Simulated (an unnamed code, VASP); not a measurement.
# GeH (H-GeGe-H chair 4 layers, AA) in two plane-wave programs

One calculation is typed for both programs; each brings its own data sets. How far apart do they land? Of the first pair: The structure shown is the start of the unnamed-code relaxation below; VASP solves that cell, so the two are compared at the walk's first step.

Calculated with the unnamed code; plane waves, with VASP 6.6.1 beside it; PBE with D3(BJ).

## 1. The starting structure

The cell holds 16 atoms: 8 H and 8 Ge. Its edges and angles: a = 3.960 Å, b = 3.960 Å, c = 75.380 Å, α = 90.0°, β = 90.0°, γ = 120.0°. Vacuum lies along c.

## 2. The unnamed code: relaxation, PBE with D3(BJ)

The unnamed code runs on its PAW soft_1 files.

The two programs are compared at the cell with which this relaxation starts, whose forces are those of its first step.

Contents of input.yaml:

```yaml
crystal:
  lattice:
    - [3.96, 0.0, 0.0]
    - [-1.98, 3.429460599, 0.0]
    - [0.0, 0.0, 75.3800000031]
  atoms:
    - { symbol: H, position: [0.6666666667, 0.3333333333, 0.3528787477] }
    - { symbol: Ge, position: [0.6666666667, 0.3333333333, 0.3729105864] }
    - { symbol: Ge, position: [0.3333333333, 0.6666666667, 0.383523481] }
    - { symbol: H, position: [0.3333333333, 0.6666666667, 0.4035553197] }
    - { symbol: H, position: [0.6666666667, 0.3333333333, 0.4340673919] }
    - { symbol: Ge, position: [0.6666666667, 0.3333333333, 0.4540992306] }
    - { symbol: Ge, position: [0.3333333333, 0.6666666667, 0.4647121252] }
    - { symbol: H, position: [0.3333333333, 0.6666666667, 0.4847439639] }
    - { symbol: H, position: [0.6666666667, 0.3333333333, 0.5152560361] }
    - { symbol: Ge, position: [0.6666666667, 0.3333333333, 0.5352878748] }
    - { symbol: Ge, position: [0.3333333333, 0.6666666667, 0.5459007694] }
    - { symbol: H, position: [0.3333333333, 0.6666666667, 0.5659326081] }
    - { symbol: H, position: [0.6666666667, 0.3333333333, 0.5964446803] }
    - { symbol: Ge, position: [0.6666666667, 0.3333333333, 0.616476519] }
    - { symbol: Ge, position: [0.3333333333, 0.6666666667, 0.6270894136] }
    - { symbol: H, position: [0.3333333333, 0.6666666667, 0.6471212523] }
  periodic: [true, true, false]
kpoints:
  mp_grid: { grid: [12, 12, 1] }
hamiltonian:
  xc: pbe
  dispersion: d3bj
  pseudopotentials: { kind: paw, paw: { folder: soft_1 } }
scf:
  occupations: { method: fermi_dirac, width: 0.05 }
  convergence: { dr2_threshold: 1.0e-09 }
relax:
  f_tol: 0.004
  max_steps: 90
  cell: {}
output:
  write_potential: true
  write_density: true
  volumetric_format: npy
```

Command:

```sh
dft run input.yaml --threads 4 --pin off --max-ram 8192MiB --backend cpu --events-out ev --progress --plain --runs-dir out
```

Numbers of over 12 decimals in the logs are rounded to 6 here.

The log of the run:

```text
Warning: relax.cell: scf.convergence.dr2_threshold = 1e-9 eV is looser than the 1.54506908605e-10 eV advised for a relaxation that steers and ends on the stress (1e-10 eV for each atom of the cell: 16, times the square of relax.cell.stress_2d_tol = 0.05 N/m over 32.2 Å (the atoms' height at the walk's start and 5 Å past either face), 1.554e-2 GPa, over a crystal's default 0.05). What an SCF threshold leaves in a stress goes as its square root, and in the free energy as the threshold itself, and one threshold admits the most on a small cell: [figures from the program's tests cut] Set scf.convergence.dr2_threshold to 1.54506908605e-10 eV or tighter. [rest of the remark cut]
Engine: dft, x86_64-unknown-linux-gnu
Pseudopotentials: kind: paw
Pseudopotential: H, paw, valence charge 1, recommended cutoff 420 eV (normal), soft_1/H.paw
Pseudopotential: Ge, paw, valence charge 14, recommended cutoff 420 eV (normal), soft_1/Ge.paw
Functional definition: PBE
  parameter kappa = 0.804
  parameter beta = 0.066725
  exchange = pbe_x(kappa = kappa, mu = beta*pi^2/3)
  correlation = pbe_c(beta = beta)
Crystal: 16 atoms, lattice volume = 1023.710 Å³
Basis set: ecut = 420 eV, 20231 PW (Γ), exchange–correlation on 54×54×1024 points (8 copies of the dense FFT grid, shifted against one another)
Bands: 76, of which v1, the nominal top of the filled ones, is band 60 counted from 1 (59 counted from 0)
Symmetry: 12 space group operations
Space group: P-3m1 (ITA 164), of the structure as read, at distance tolerance 1.0e-4 Å
k-points: 19 of 144
Non-local potential: H, projectors of the file, l = 0: 2, l = 1: 1
Non-local potential: Ge, projectors of the file, l = 0: 2, l = 1: 2, l = 2: 3, l = 3: 1
PAW form: soft (Blöchl's): semilocal exchange-correlation on the pseudo side does not see the compensation charge
PAW one-centre angular grid: H, 110 points (default); XC on 64 Gauss nodes
PAW one-centre angular grid: Ge, 590 points (default); XC on 64 Gauss nodes
Initial density: superposition of atomic densities (neutral atoms: chi_scale 0, normalization atom)
Initial wavefunctions: pseudopotential atomic-orbital guess
Functional: x = pbe(κ = 0.804, μ = 0.219515), c = pbe(β = 0.066725)
SCF iter   1: F=—  HF=-34488.847770 eV  |F-HF|=—  |Δ(HF+E_count)|=         —  Δρ=2.97e-2  dr2=7.52e0  ethr=3.10e-3  ⟨swp⟩=10.6  Hψ=7034  notcnv=0  defer=4
preconditioner: auto → Resta (q_TF=auto, 1.909 Å⁻¹)  ε∞=1.6  [insulator: Δε(μ)=1.396 eV  Ē_g=9.810 eV  σ=0.050 eV  W_gap=1.00  n_scr=122 (ndim 8)  ℏωp=7.3 eV  f_vac=0.680  D(μ)=0.00/eV (n_scr^D=0)  ε∞_Penn≈1.6  vacuum switching on, ρ_ref=7.0e-3 e/Å³]
SCF iter   2: F=—  HF=-34487.121714 eV  |F-HF|=—  |Δ(HF+E_count)|=    1.73e0  Δρ=1.30e-2  dr2=1.56e0  ethr=3.10e-3  ⟨swp⟩=2.7  Hψ=2158  notcnv=0  defer=178
SCF iter   3: F=—  HF=-34486.721183 eV  |F-HF|=—  |Δ(HF+E_count)|=   4.01e-1  Δρ=1.37e-3  dr2=1.15e-2  ethr=1.30e-3  ⟨swp⟩=3.8  Hψ=2131  notcnv=0  defer=178
SCF iter   4: F=—  HF=-34486.719578 eV  |F-HF|=—  |Δ(HF+E_count)|=   1.61e-3  Δρ=4.32e-4  dr2=4.82e-3  ethr=9.62e-6  ⟨swp⟩=4.3  Hψ=3083  notcnv=0  defer=178
SCF iter   5: F=—  HF=-34486.720509 eV  |F-HF|=—  |Δ(HF+E_count)|=   9.31e-4  Δρ=2.58e-4  dr2=4.16e-3  ethr=4.02e-6  ⟨swp⟩=3.0  Hψ=1982  notcnv=0  defer=178
SCF iter   6: F=—  HF=-34486.719994 eV  |F-HF|=—  |Δ(HF+E_count)|=   5.15e-4  Δρ=9.39e-5  dr2=4.02e-4  ethr=3.47e-6  ⟨swp⟩=2.4  Hψ=1492  notcnv=0  defer=178
SCF iter   7: F=—  HF=-34486.719966 eV  |F-HF|=—  |Δ(HF+E_count)|=   2.79e-5  Δρ=2.44e-5  dr2=2.06e-5  ethr=3.35e-7  ⟨swp⟩=2.9  Hψ=1746  notcnv=0  defer=178
SCF iter   8: F=—  HF=-34486.719907 eV  |F-HF|=—  |Δ(HF+E_count)|=   5.88e-5  Δρ=6.74e-6  dr2=8.43e-7  ethr=1.71e-8  ⟨swp⟩=3.1  Hψ=2360  notcnv=0  defer=178
SCF iter   9: F=—  HF=-34486.720008 eV  |F-HF|=—  |Δ(HF+E_count)|=   1.01e-4  Δρ=2.75e-6  dr2=3.43e-7  ethr=7.03e-10  ⟨swp⟩=3.0  Hψ=2628  notcnv=0  defer=176
SCF iter  10: F=—  HF=-34486.720008 eV  |F-HF|=—  |Δ(HF+E_count)|=   1.65e-8  Δρ=1.03e-6  dr2=5.18e-8  ethr=2.86e-10  ⟨swp⟩=2.6  Hψ=1725  notcnv=0  defer=176
SCF iter  11: F=—  HF=-34486.720008 eV  |F-HF|=—  |Δ(HF+E_count)|=   4.75e-9  Δρ=3.80e-7  dr2=2.43e-9  ethr=4.31e-11  ⟨swp⟩=3.4  Hψ=2573  notcnv=0  defer=176
SCF iter  12: F=-34486.720008 eV  HF=-34486.720008 eV  |F-HF|=1.89e-10  |Δ(HF+E_count)|=   4.13e-9  Δρ=1.07e-7  dr2=1.30e-10  ethr=1.00e-12  ⟨swp⟩=9.4  Hψ=8378  notcnv=0
[...]
SCF converged after 8 iterations
an eigenvalue changed by more than its tolerance at an iteration that met the thresholds in force, so the SCF went on 1 time: the last check found none over its tolerance
Free energy (F): -34487.109640 eV
Harris-Foulkes:  -34487.109640 eV  (|F-HF|=4.66e-10)
Internal energy: -34487.109635 eV  (E = F + TS)
E sigma→0 (E₀):  -34487.109638 eV
Entropy (-TS):   -0.000005 eV (-0.000 meV/atom)
Fermi energy:    -4.417933 eV
--- Per-component energies (eV) ---
  E_band       = -2695.776024
  E_kinetic    = 844.403941
  E_local      = -1174983.670503  (includes V_loc(G=0)·N_el)
  E_nonlocal   = 1752.483665
  E_hartree    = 586324.038105
  E_xc         = -639.895347
  E_vxc        = -606.802858  (∫ρ·V_xc dr)
  E_paw        = -16118.333375  (= ΣΔE_a)
  E_vpaw       = -2350.258729  (= ΣTr[D̂ρ^β])
  E_aug_tail   = -0.007394  (compensation charges beyond the density's cutoff)
  E_ewald      = 568335.815218
  E_disp       = -1.943946  (pairwise vdW)
  E_smearing   = -0.000005  (= −TS)
  E_closure    = -0.000000  (closes the sum)
  Σ components = -34487.109640   (vs F -34487.109640, Δ=0.00e0)
--- Forces (eV/Å), atoms counted from 1 ---
  atom   1  H     -0.00000000    -0.00000000     0.00095054
  atom   2  Ge     0.00000000     0.00000000    -0.00084224
  atom   3  Ge     0.00000000    -0.00000000     0.00087556
  atom   4  H      0.00000000     0.00000000    -0.00098651
  atom   5  H     -0.00000000    -0.00000000     0.00093108
  atom   6  Ge    -0.00000000     0.00000000    -0.00087242
  atom   7  Ge     0.00000000    -0.00000000     0.00076959
  atom   8  H      0.00000000     0.00000000    -0.00092167
  atom   9  H     -0.00000000    -0.00000000     0.00092167
  atom  10  Ge    -0.00000000     0.00000000    -0.00076959
  atom  11  Ge     0.00000000    -0.00000000     0.00087242
  atom  12  H      0.00000000     0.00000000    -0.00093108
  atom  13  H     -0.00000000    -0.00000000     0.00098651
  atom  14  Ge     0.00000000     0.00000000    -0.00087556
  atom  15  Ge     0.00000000    -0.00000000     0.00084224
  atom  16  H      0.00000000     0.00000000    -0.00095054
  max |Σ_I F_I| component: 2.31e-17 eV/Å
--- 2D stress c σ (N/m, compression-positive) ---
        0.038821      -0.000000      -0.000000
        0.000000       0.038821      -0.000000
       -0.000000      -0.000000       0.000000
  P = ½ c Tr σ = 0.0388 N/m
--- Band table (eV; the first three rows and the last of 19) ---
  k-point 0: bands = [... 56 lower, -4.9139, -4.9139, -4.8952, -4.8952, -4.0193, -3.8176, -3.6474, -3.6371, ... 12 higher]
  k-point 1: bands = [... 56 lower, -5.1475, -5.1085, -5.0704, -5.0508, -3.1227, -3.0280, -2.9754, -2.9386, ... 12 higher]
  k-point 2: bands = [... 56 lower, -5.5111, -5.4702, -5.4300, -5.4086, -2.5890, -2.5309, -2.4457, -2.3465, ... 12 higher]
  k-point 18: bands = [... 56 lower, -7.8511, -7.8511, -7.5615, -7.5615, -1.4051, -1.2597, -1.2597, -0.9867, ... 12 higher]
  the weakly bound empty levels are not read free of the cell's end (no_gap_told)
--- Relaxed structure (15 steps of the walk, 14 accepted, 1 SCFs on fresh bases) ---
  F+E_penalty+E_count = -34487.10964040 eV   max|allowed force component| = 9.865e-4 eV/Å   (the final SCF, on the basis selected at the relaxed cell)
  cell:  # Å, volume = 1069.7405 Å³
    - [4.048050, 0.0, 0]
    - [-2.024025, 3.505714, 0]
    - [0, 0, 75.3800000031]
  atoms:
    - { symbol: H, position: [0.666667, 0.333333, 0.378500] }
    - { symbol: Ge, position: [0.666667, 0.333333, 0.399071] }
    - { symbol: Ge, position: [0.333333, 0.666667, 0.408822] }
    - { symbol: H, position: [0.333333, 0.666667, 0.429342] }
    - { symbol: H, position: [0.666667, 0.333333, 0.442705] }
    - { symbol: Ge, position: [0.666667, 0.333333, 0.463228] }
    - { symbol: Ge, position: [0.333333, 0.666667, 0.472907] }
    - { symbol: H, position: [0.333333, 0.666667, 0.493428] }
    - { symbol: H, position: [0.666667, 0.333333, 0.506572] }
    - { symbol: Ge, position: [0.666667, 0.333333, 0.527093] }
    - { symbol: Ge, position: [0.333333, 0.666667, 0.536772] }
    - { symbol: H, position: [0.333333, 0.666667, 0.557295] }
    - { symbol: H, position: [0.666667, 0.333333, 0.570658] }
    - { symbol: Ge, position: [0.666667, 0.333333, 0.591178] }
    - { symbol: Ge, position: [0.333333, 0.666667, 0.600929] }
    - { symbol: H, position: [0.333333, 0.666667, 0.621500] }
```

Run time: 3.7 min. Hardware: 4 threads of Intel Xeon Platinum 8488C (Sapphire Rapids), shared host; peak memory 2.9 GiB.

(Part 1 of 2 ends here.)

[Lines on the potential files, build, host, timing and source positions are cut from VASP's logs without a mark.]

[Logs are printed without paths, hosts, clocks, repeated set-up lines and the standing remarks that a program may print on its own settings, such as how far it seeks lower states.]

[Hosts, paths, dates, database ids (printed as entryN), source tags and the programs' standing remarks are cut or masked in the printed files.]

[VASP runs that did not converge can be left out without a line of their own.]
